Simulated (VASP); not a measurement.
Calculation: PBE GGA, VASP's PBE PAW potentials (set 64) (plane waves; VASP 6.6.1).

VASP ran on this input.

### KPOINTS
```
Regular mesh
0
G
  10 10 10
0 0 0
```

**INCAR**
```
! general
SYSTEM  =  AlN
PREC    =  Accurate
ENCUT   =  600
LREAL   =  F   ! projection in real space or not
LASPH   =  T

! electronic loop
EDIFF   =  1E-7   ! SCF stop (eV)
NELM    =  100   ! most electronic steps
ALGO    =  Normal   ! blocked Davidson

! smearing
ISMEAR  =  0
SIGMA   =  0.05

! functional
GGA     =  PE   ! PBE

! ions
ISIF    =  2

! output
LWAVE   =  F
LCHARG  =  F
```

### POSCAR
```
AlN
1
    0.0000000000     2.1565383306     2.1565383306
    2.2005493169    -0.0440109863     2.2005493169
    2.2005493169     2.2005493169    -0.0440109863
Al N
1 1
Direct
  0.0000000000   0.0000000000   0.0000000000
  0.2500000000   0.2500000000   0.2500000000
```

POTCAR, in this order: Al N (PBE.64 set). Program: vasp_std.

Problem. What does the run give for the energy per atom (σ→0)?

Solution. 
| Quantity | Value |
|---|---|
| energy per atom (σ→0) | -7.413 eV/atom |

OSZICAR:
```
...
DAV:   7    -0.148323522407E+02    0.88875E-02   -0.10318E-01  2832   0.337E+00    0.196E+00
DAV:   8    -0.148262094105E+02    0.61428E-02   -0.20292E-02  3328   0.204E+00    0.400E-01
DAV:   9    -0.148258773303E+02    0.33208E-03   -0.97121E-04  3912   0.269E-01    0.202E-01
DAV:  10    -0.148259837839E+02   -0.10645E-03   -0.29267E-04  3136   0.149E-01    0.255E-02
DAV:  11    -0.148259829432E+02    0.84066E-06   -0.12646E-05  3464   0.335E-02    0.798E-03
DAV:  12    -0.148259835731E+02   -0.62990E-06   -0.12615E-06  3240   0.117E-02    0.400E-03
DAV:  13    -0.148259835957E+02   -0.22618E-07   -0.11276E-07  2456   0.334E-03
   1 F= -.14825984E+02 E0= -.14825984E+02  d E =-.161921E-11
```

The compound is AlN in the zinc blende structure, a metastable form; wurtzite is the usual one. This cell was strained or had an atom moved on purpose.
